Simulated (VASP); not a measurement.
Calculation: LDA (Ceperley-Alder, Perdew-Zunger) with spin-orbit coupling, VASP's LDA PAW potentials (set 64) (plane waves; VASP).

A VASP calculation is set up with these files.

KPOINTS:
```
Automatic mesh
0
Gamma
15 15 9
0 0 0
```

**INCAR**
```
# general
SYSTEM     = Co
PREC       = Accurate
ENCUT      = 400   # plane-wave cut-off (eV)
LREAL      = .False.   # projection in real space or not
LASPH      = .True.   # aspherical one-centre terms

# electronic loop
EDIFF      = 1E-6   # SCF stop (eV)
NELM       = 100   # most electronic steps
ALGO       = Normal   # blocked Davidson
LMAXMIX    = 4   # l cut-off of mixed one-centre charges

# smearing
ISMEAR     = 0   # Gaussian
SIGMA      = 0.05   # width (eV)

# functional
GGA_COMPAT = .False.

# spin
LSORBIT    = .True.

# output
LWAVE      = .False.
LCHARG     = .False.
LORBIT     = 11   # lm-projected
```

### POSCAR
```
Co
1.0
  2.4245294937   0.0000000000   0.0000000000
 -1.2122647468   2.0997043239   0.0000000000
  0.0000000000   0.0000000000   3.9083913856
Co
2
direct
  0.3333330000   0.6666670000   0.2500000000
  0.6666670000   0.3333330000   0.7500000000
```

### KPOINTS_OPT
```
k-points along high-symmetry lines
5
Line-mode
Reciprocal
  0.000000   0.000000   0.000000 ! GAMMA
  0.500000   0.000000   0.000000 ! M

  0.500000   0.000000   0.000000 ! M
  0.333333   0.333333   0.000000 ! K

  0.333333   0.333333   0.000000 ! K
  0.000000   0.000000   0.000000 ! GAMMA

  0.000000   0.000000   0.000000 ! GAMMA
  0.000000   0.000000   0.500000 ! A

  0.000000   0.000000   0.500000 ! A
  0.500000   0.000000   0.500000 ! L

  0.500000   0.000000   0.500000 ! L
  0.333333   0.333333   0.500000 ! H

  0.333333   0.333333   0.500000 ! H
  0.000000   0.000000   0.500000 ! A

  0.500000   0.000000   0.500000 ! L
  0.500000   0.000000   0.000000 ! M

  0.333333   0.333333   0.500000 ! H
  0.333333   0.333333   0.000000 ! K
```

POTCAR, in this order: Co (LDA.64 set). Program: vasp_ncl. The INCAR's line for the spin-polarised start is left out here.

Output

OSZICAR:
```
       N       E                     dE             d eps       ncg     rms          rms(c)
DAV:   1     0.104439125530E+03    0.10444E+03   -0.65020E+03 11868   0.139E+03
DAV:   2    -0.122320225392E+02   -0.11667E+03   -0.10881E+03 11706   0.288E+02
DAV:   3    -0.185706873305E+02   -0.63387E+01   -0.60483E+01 13116   0.912E+01
DAV:   4    -0.186741738157E+02   -0.10349E+00   -0.10337E+00 13778   0.119E+01
DAV:   5    -0.186784717370E+02   -0.42979E-02   -0.42977E-02 16948   0.187E+00    0.165E+01
DAV:   6    -0.166262882250E+02    0.20522E+01   -0.12440E+01 13166   0.768E+01    0.759E+00
DAV:   7    -0.163028532349E+02    0.32343E+00   -0.18433E+00 13104   0.284E+01    0.393E+00
DAV:   8    -0.162845458785E+02    0.18307E-01   -0.28484E-02 16232   0.225E+00    0.212E+00
DAV:   9    -0.162694517713E+02    0.15094E-01   -0.45168E-03 19096   0.117E+00    0.626E-01
DAV:  10    -0.162692902764E+02    0.16149E-03   -0.53890E-04 13290   0.381E-01    0.359E-01
DAV:  11    -0.162695046387E+02   -0.21436E-03   -0.54754E-04 14412   0.413E-01    0.625E-02
DAV:  12    -0.162695185281E+02   -0.13889E-04   -0.59205E-05 14022   0.942E-02    0.232E-02
DAV:  13    -0.162695163461E+02    0.21820E-05   -0.48597E-06 15716   0.340E-02    0.136E-02
DAV:  14    -0.162695171168E+02   -0.77074E-06   -0.10030E-06 11606   0.183E-02
   1 F= -.16269517E+02 E0= -.16268049E+02  d E =-.293648E-02  mag=     0.0000    -0.0000     2.9603
       N       E                     dE             ncg
```

OUTCAR:
```
------------------------ aborting loop because EDIFF is reached ----------------------------------------
  FORCE on cell =-STRESS in cart. coord.  units (eV):
  Direction    XX          YY          ZZ          XY          YZ          ZX
  --------------------------------------------------------------------------------------
  Total       -0.0048187     -0.0048187     -0.0209367      0.0000002      0.0000000      0.0000000
  in kB       -0.3880256     -0.3880257     -1.6859139      0.0000122      0.0000000      0.0000000
  external PRESSURE =      -0.8206551 kB  Pullay stress =       0.0000000 kB
  volume of cell :       19.90
      direct lattice vectors                 reciprocal lattice vectors
     2.424529494  0.000000000  0.000000000     0.412451159  0.238128766  0.000000000
    -1.212264747  2.099704324  0.000000000     0.000000000  0.476257532  0.000000000
     0.000000000  0.000000000  3.908391386     0.000000000  0.000000000  0.255859739
 POSITION                                       TOTAL-FORCE (eV/Angst)
 -----------------------------------------------------------------------------------
     -0.00000      1.39980      0.97710        -0.000000     -0.000000      0.000000
      1.21227      0.69990      2.93129         0.000000      0.000000      0.000000
 -----------------------------------------------------------------------------------
    total drift:                               -0.000021      0.000012     -0.000010
  FREE ENERGIE OF THE ION-ELECTRON SYSTEM (eV)
  ---------------------------------------------------
  free  energy   TOTEN  =       -16.2695171168 eV

  energy  without entropy=      -16.2665806396  energy(sigma->0) =      -16.26804888

 total charge

# of ion       s       p       d       tot
------------------------------------------
    1        0.526   0.595   7.340   8.462
    2        0.526   0.595   7.340   8.462
--------------------------------------------------
tot          1.053   1.190  14.680  16.923

 magnetization (x)

# of ion       s       p       d       tot
------------------------------------------
    1        0.000   0.000  -0.000  -0.000
    2        0.000   0.000  -0.000  -0.000
--------------------------------------------------
tot          0.000   0.000  -0.000  -0.000

 magnetization (y)

# of ion       s       p       d       tot
------------------------------------------
    1        0.000   0.000   0.000   0.000
    2        0.000   0.000   0.000   0.000
--------------------------------------------------
tot          0.000   0.000   0.000   0.000

 magnetization (z)

# of ion       s       p       d       tot
------------------------------------------
    1       -0.013  -0.037   1.522   1.471
    2       -0.013  -0.037   1.522   1.471
--------------------------------------------------
tot         -0.026  -0.074   3.043   2.943

 Ion:    1  E_soc:     -0.0160289

 Ion:    2  E_soc:     -0.0160289
```
(Selected blocks of OUTCAR.)

OUTCAR:
```
 val. band max:       11.1764569043   @ k =   0.0667   0.0667   0.2222

 cond. band min:      11.1774401073   @ k =  -0.3333   0.4000   0.0000


 Fermi energy:        11.1769405150

 k-point     1 :       0.0000    0.0000    0.0000
  band No.  band energies     occupation
      1       1.7804      1.00000
      2       1.9695      1.00000
      3       5.7215      1.00000
      4       6.5836      1.00000
      5       8.5642      1.00000
      6       8.6232      1.00000
      7       8.7111      1.00000
      8       8.9321      1.00000
      9       9.0862      1.00000
     10       9.3575      1.00000
     11       9.4429      1.00000
     12       9.9136      1.00000
     13      10.0093      1.00000
     14      10.0616      1.00000
     15      10.3414      1.00000
     16      10.4820      1.00000
     17      10.6618      1.00000
     18      10.7552      1.00000
     19      10.8290      1.00000
     20      10.9052      1.00000
     21      11.1272      0.92032
     22      11.3060      0.00013
     23      12.2131      0.00000
     24      12.3002      0.00000
     25      18.5069      0.00000
     26      19.4416      0.00000
     27      33.8671      0.00000
     28      33.9220      0.00000
     29      37.1288      0.00000
     30      37.2322      0.00000

 k-point     2 :       0.0667    0.0000    0.0000
  band No.  band energies     occupation
      1       1.9470      1.00000
      2       2.1368      1.00000
      3       5.8258      1.00000
      4       6.6976      1.00000
      5       8.4112      1.00000
      6       8.7124      1.00000
      7       8.8321      1.00000
      8       8.9304      1.00000
      9       9.1218      1.00000
     10       9.2777      1.00000
     11       9.3668      1.00000
     12       9.7399      1.00000
     13       9.9076      1.00000
     14      10.0787      1.00000
     15      10.2156      1.00000
     16      10.3318      1.00000
     17      10.5219      1.00000
     18      10.5810      1.00000
...
```

The run has a spin-polarised start.

The structure comes from a computed database's Co entry (P6_3/mmc); how it stands against other phases isn't given here. It was relaxed first, which changed the volume by -7 %.
